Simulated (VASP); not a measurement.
# Si25H10F4 in VASP: further runs, part 2 of 2

VASP 6.6.1. Earlier steps stand in the parts before.

### Step 3. Single point, LDA

INCAR reads:

```
SYSTEM = Si25H10F4
PREC     = Accurate       ! precision mode
ENCUT    = 520            ! plane-wave cutoff, eV
EDIFF    = 1E-6           ! SCF threshold, eV
ISMEAR   = 0              ! smearing method
SIGMA    = 0.02           ! smearing width, eV
LREAL    = Auto         
LASPH    = .True.         ! aspherical terms in the spheres
NELM     = 120            ! most SCF steps
ALGO     = Normal         ! electronic algorithm
ISIF     = 2              ! what is computed and relaxed
LWAVE    = .False.        ! write WAVECAR
LCHARG   = .False.        ! write CHGCAR
GGA      = CA             ! functional
NBANDS   = 94             ! bands
GGA_COMPAT= .False.      
NELMDL   = -8
```

KPOINTS reads:

```
Automatic mesh
0
Gamma
  1 2 1
  0 0 0
```

POSCAR reads:

```
Si25H10F4
1.0
   11.5187690000      0.0000000000      0.0000000000
    3.8395900000      6.6503650000      0.0000000000
    0.0000000000      0.0000000000     17.8687650000
H Si F
10 25 4
Direct
    0.1111111200      0.1666666600      0.0559635800
    0.4444444600      0.1666666600      0.0559635800
    0.7777778100      0.1666666600      0.0559635800
    0.1111111200      0.6666666300      0.0559635800
    0.4444444600      0.6666666300      0.0559635800
    0.7777778100      0.6666666300      0.0559635800
    0.6734173183     -0.0026767100      0.4366518492
   -0.1412812688      0.4173991839      0.5333950768
    0.3387694447      0.4925126392      0.4372857612
    0.6768961296      0.4907590234      0.4362062767
    0.1111111200      0.1666666600      0.1399089400
    0.4444444600      0.1666666600      0.1399089400
    0.7777778100      0.1666666600      0.1399089400
    0.1111111200      0.6666666300      0.1399089400
    0.4444444600      0.6666666300      0.1399089400
    0.7777778100      0.6666666300      0.1399089400
   -0.1108934565      0.3337957900      0.1777050877
    0.2221063993      0.3332555874      0.1826291571
    0.5552118106      0.3338398912      0.1815770182
   -0.1100105677      0.8318204338      0.1798164729
    0.2201346346      0.8352373761      0.1830648285
    0.5555174623      0.8335303665      0.1826385688
   -0.1115757466      0.3359801425      0.3073663432
    0.2356203625      0.3079929652      0.3132852056
    0.5578442073      0.3323690389      0.3119837016
   -0.1065870370      0.8231229166      0.3113261493
    0.2409683454      0.8311403768      0.3162299744
    0.5522613699      0.8388424858      0.3133372630
    0.0121835245     -0.0084004826      0.3250181441
    0.3426718546     -0.0054491970      0.3758288133
    0.6695130010     -0.0013515045      0.3525066077
    0.0107405592      0.4848536307      0.3492293647
    0.3350546157      0.4939509243      0.3531521802
    0.6675372567      0.5022243820      0.3520406495
    0.9784134715      0.2174667697      0.5392316347
    0.9996517343      0.4809479743      0.4403426163
    0.9562113636      0.0890341071      0.5999759927
    1.0047143266      0.0942106906      0.4632996427
    1.1098024526      0.2185068981      0.5601209433
```

Potentials or basis: VASP PAW LDA potentials, release 64 (H, Si, F).

Run with:

```bash
$ cat potpaw_LDA.64/H/POTCAR potpaw_LDA.64/Si/POTCAR potpaw_LDA.64/F/POTCAR > POTCAR
$ mpirun -np 1 vasp_std > vasp.out
```

It took 22 min on 1 thread of Oxide Virtual Turin-like, shared host; peak memory 1 GiB.

It converged, with:

```yaml
Free_energy: -201.5098 eV
Largest_force: 0.294 eV/Å
Band_gap_on_the_k_mesh: 0.44 eV (least direct gap 0.50 eV)
```

Forces on the atoms (eV/Å):
```
H    0.020 -0.040 -0.081
H    0.019  0.009 -0.082
H   -0.013 -0.039 -0.091
H    0.018  0.017 -0.094
H   -0.047  0.039 -0.068
H    0.045  0.056 -0.099
H   -0.001 -0.004  0.008
H    0.005 -0.003 -0.002
H   -0.001  0.002  0.008
H    0.003  0.000  0.008
Si   0.217 -0.033  0.032
Si  -0.052 -0.061  0.111
Si  -0.121  0.015  0.032
Si   0.104 -0.178  0.130
Si  -0.004  0.051  0.240
Si  -0.178  0.156 -0.081
Si   0.000  0.002  0.000
Si  -0.002 -0.001  0.001
Si   0.002  0.001  0.004
Si   0.000  0.006  0.003
Si   0.005 -0.005  0.000
Si   0.003  0.002  0.001
Si  -0.004 -0.003  0.005
Si   0.001 -0.005 -0.002
Si  -0.002  0.000 -0.012
Si  -0.001  0.001  0.003
Si   0.005 -0.001 -0.004
Si  -0.004  0.001  0.003
Si  -0.002  0.000  0.014
Si   0.001  0.002  0.006
Si   0.001  0.003  0.003
Si   0.024  0.012 -0.205
Si   0.000  0.003  0.001
Si  -0.002 -0.002  0.001
Si  -0.124  0.262 -0.051
F   -0.027 -0.016  0.217
F   -0.130 -0.144  0.178
F   -0.028 -0.113 -0.198
F    0.270  0.006  0.061
```

Levels at points of the mesh, in eV from the valence-band top:
| k point | band 66 | band 67 | band 68 | band 69 | band 70 | band 71 | band 72 | band 73 |
| --- | --- | --- | --- | --- | --- | --- | --- | --- |
| (0.00, 0.00, 0.00) | -0.70 | -0.10 | -0.09 | -0.07 | 0.44 | 1.13 | 1.33 | 1.48 |
| (0.00, 0.50, 0.00) | -1.26 | -0.84 | -0.79 | 0.00 | 0.59 | 1.53 | 1.80 | 1.90 |

Caveat: the k points lie up to 0.57 Å⁻¹ apart; there is no dipole correction, which matters where the two faces differ.

### Step 4. Single point, LDA

INCAR reads:

```
  PREC = Accurate
  ENCUT = 520
  EDIFF = 1E-6
  ISMEAR = 0
  SIGMA = 0.02
  LREAL = Auto
  LASPH = T
  NELM = 120
  ALGO = Normal
  ISIF = 2
  LWAVE = F
  LCHARG = T
  GGA = CA
  LELF = T
  LVHAR = T
  NBANDS = 94
  GGA_COMPAT = F
  NELMDL = -8
```

KPOINTS reads:

```
Automatic mesh
0
Gamma
  1 2 1
```

POSCAR reads:

```
Si25H10F4
1.0
   11.5187690000      0.0000000000      0.0000000000
    3.8395900000      6.6503650000      0.0000000000
    0.0000000000      0.0000000000     17.8687650000
H Si F
10 25 4
Direct
    0.1111111291      0.1666666416      0.0559635767
    0.4444444046      0.1666666416      0.0559635767
    0.7777778537      0.1666666416      0.0559635767
    0.1111111040      0.6666667168      0.0559635767
    0.4444443795      0.6666667168      0.0559635767
    0.7777778286      0.6666667168      0.0559635767
    0.6442910768     -0.0056066096      0.4345416149
    0.0028186563      0.4846042285      0.4355203060
    0.3318654779      0.4481247270      0.4377470967
    0.6522412941      0.4944187274      0.4353512400
    0.1111111291      0.1666666416      0.1399088857
    0.4444444046      0.1666666416      0.1399088857
    0.7777778537      0.1666666416      0.1399088857
    0.1111111040      0.6666667168      0.1399088857
    0.4444443795      0.6666667168      0.1399088857
    0.7777778286      0.6666667168      0.1399088857
   -0.1121055425      0.3325531757      0.1833872682
    0.2208200106      0.3356119551      0.1782874194
    0.5545433460      0.3330361567      0.1804774421
   -0.1123487161      0.8337590493      0.1830106893
    0.2269670431      0.8411231564      0.1899938804
    0.5566074626      0.8305093029      0.1779598646
   -0.1156008030      0.3056466826      0.3139328320
    0.2068030093      0.3116710135      0.3059604287
    0.5447579419      0.3203785055      0.3098031677
   -0.1279609851      0.8251503489      0.3128685167
    0.1840348795      0.8087065898      0.3279148839
    0.5414249534      0.8117757446      0.3059127477
   -0.0296135388     -0.0084028471      0.3746094372
    0.3075606267     -0.0404131202      0.3080892272
    0.6462357048     -0.0122233892      0.3505123046
   -0.0129976868      0.4875266245      0.3518397046
    0.3244287780      0.4635359112      0.3537737499
    0.6582296826      0.4825529125      0.3510738991
    0.7966526932      0.4991133569      0.5597540737
    0.7642418416      0.6805106186      0.5074103890
    0.6641818596      0.5023110762      0.5804218702
    0.8951280575      0.2973220267      0.5203215219
    0.8632606873      0.5186414580      0.6327430575
```

Run with:

```bash
$ cat potpaw_LDA.64/H/POTCAR potpaw_LDA.64/Si/POTCAR potpaw_LDA.64/F/POTCAR > POTCAR
$ mpirun -np 1 vasp_std > vasp.out
```

Run time: 25 min. Hardware: 1 thread of Oxide Virtual Turin-like, shared host; peak memory 0.98 GiB.

The run converged. Its results:

* Free energy: -201.6536 eV
* Largest force: 0.715 eV/Å
* Band gap on the k mesh: 0.72 eV (least direct gap 0.74 eV)

Forces in eV/Å, atoms in the order of the input:
```
H   -0.128 -0.151 -0.091
H   -0.049 -0.015 -0.102
H   -0.042 -0.017 -0.079
H    0.160  0.218 -0.077
H   -0.178 -0.019 -0.116
H   -0.010 -0.060 -0.114
H   -0.002  0.003  0.009
H    0.002 -0.001  0.011
H   -0.001 -0.001  0.009
H    0.000  0.002  0.006
Si  -0.194  0.197  0.076
Si  -0.090 -0.094 -0.071
Si  -0.010 -0.064  0.114
Si   0.162  0.362  0.595
Si   0.069 -0.105 -0.142
Si   0.284 -0.269 -0.072
Si   0.003  0.001  0.001
Si   0.011  0.003  0.002
Si  -0.005  0.003  0.001
Si   0.014  0.001 -0.001
Si   0.005 -0.001  0.002
Si   0.006  0.007  0.000
Si  -0.003 -0.005  0.006
Si   0.006  0.003 -0.001
Si  -0.006 -0.003 -0.001
Si  -0.004  0.000  0.001
Si  -0.002  0.005 -0.003
Si   0.007 -0.004  0.005
Si   0.003  0.000  0.003
Si  -0.009  0.000  0.006
Si   0.004 -0.007  0.008
Si  -0.003  0.002  0.005
Si  -0.004  0.009  0.004
Si   0.005 -0.001  0.007
Si  -0.026  0.001 -0.017
F    0.085  0.229 -0.173
F   -0.284 -0.009  0.083
F    0.064 -0.255 -0.137
F    0.162  0.032  0.245
```

Levels at points of the mesh, in eV from the valence-band top:
```tsv
k point	band 66	band 67	band 68	band 69	band 70	band 71	band 72	band 73
(0.00, 0.00, 0.00)	-0.56	-0.19	-0.11	-0.02	0.72	1.33	1.43	1.77
(0.00, 0.50, 0.00)	-1.17	-0.77	-0.73	0.00	0.89	1.70	1.93	2.10
```

Caveat: the k points lie up to 0.57 Å⁻¹ apart; there is no dipole correction, which matters where the two faces differ.
